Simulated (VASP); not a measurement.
# SiH₃F: screened Coulomb integrals of an active space by constrained RPA

SiH₃F, molecule in box, 5 atoms in the cell.

| Functional | Screened Coulomb integral, mean over all pairs of target states (eV) | Bare Coulomb integral, mean over all pairs (eV) | Time (s) |
|---|---|---|---|
| LDA | 7.13 | 8.52 | 301 |
| PBE | 6.86 | 8.12 | 304 |
| r2SCAN | 7.24 | 8.48 | 910 |
| PBE0 | 6.75 | 7.67 | 276 |
| HSE06 | 6.73 | 7.76 | 286 |

Limits: the cutoff lies under the usual one of these potentials, so the numbers hold a basis-set error; states of equal energy are mixed arbitrarily, so only means over all pairs are fixed, not single integrals; the molecule sits in a small periodic box, and no larger one was tried; rows 2, 3, 4, 5: state 3 reaches far out, so the box's size bears on the integrals with it.

## Input of the first row

INCAR.step1:
```
SYSTEM = SiH3F
  ENCUT = 420
  PREC = Accurate
  ISMEAR = -1
  SIGMA = 0.02
  LASPH = .TRUE.
  EDIFF = 1E-7
  GGA = CA
  ALGO = Normal
  NELM = 150
  LWAVE = .TRUE.
  LCHARG = .FALSE.
```

INCAR.step2, as INCAR.step1 but for:
```
- ALGO = Normal
- NELM = 150
+ ALGO = Exact
+ NELM = 1
+ NBANDS = 127
+ LOPTICS = .TRUE.
```

INCAR.step3:
```
SYSTEM = SiH3F
  ENCUT = 420
  PREC = Accurate
  ISMEAR = -1
  SIGMA = 0.02
  LASPH = .TRUE.
  GGA = CA
  ALGO = CRPA
  NBANDS = 128
  ENCUTGW = 90
  PRECFOCK = Fast
  LOCALIZED_BASIS = BLOCH
  LWAVE = .FALSE.
  LCHARG = .FALSE.
  NCRPA_BANDS = 6 7 8
  NTARGET_STATES = 6 7 8
```

KPOINTS:
```
k-points
0
Gamma
  1 1 1
```

POSCAR:
```
SiH3F
1.0
    7.1600000000      0.0000000000      0.0000000000
    0.0000000000      7.4100000000      0.0000000000
    0.0000000000      0.0000000000      7.3000000000
F Si H
1 1 3
Direct
    0.3495041900      0.5236234800      0.6576506800
    0.5335684300      0.4990485800      0.5359109600
    0.4761522400      0.4756612600      0.3423493200
    0.6348673200      0.3372942000      0.6019794400
    0.6504958100      0.6627058000      0.5570205400
```

Commands (each step's output is kept before the next begins):
```
cat potpaw_LDA.64/F_GW/POTCAR potpaw_LDA.64/Si_GW/POTCAR potpaw_LDA.64/H_GW/POTCAR > POTCAR
cp INCAR.step1 INCAR
mpirun -np 4 vasp_std > vasp.out
cp INCAR.step2 INCAR
mpirun -np 4 vasp_std > vasp.out
cp INCAR.step3 INCAR
mpirun -np 4 vasp_std > vasp.out
```

Changes of the last row against the first:
```
(all steps)
- GGA = CA
+ GGA = PE
+ LHFCALC = True
+ HFSCREEN = 0.2
- cat potpaw_LDA.64/F_GW/POTCAR potpaw_LDA.64/Si_GW/POTCAR potpaw_LDA.64/H_GW/POTCAR > POTCAR
+ cat potpaw_PBE.64/F_GW/POTCAR potpaw_PBE.64/Si_GW/POTCAR potpaw_PBE.64/H_GW/POTCAR > POTCAR
```

VASP 6.6.1 took 301 s on 4 cores (Intel Xeon Platinum 8488C (Sapphire Rapids)), a shared host.
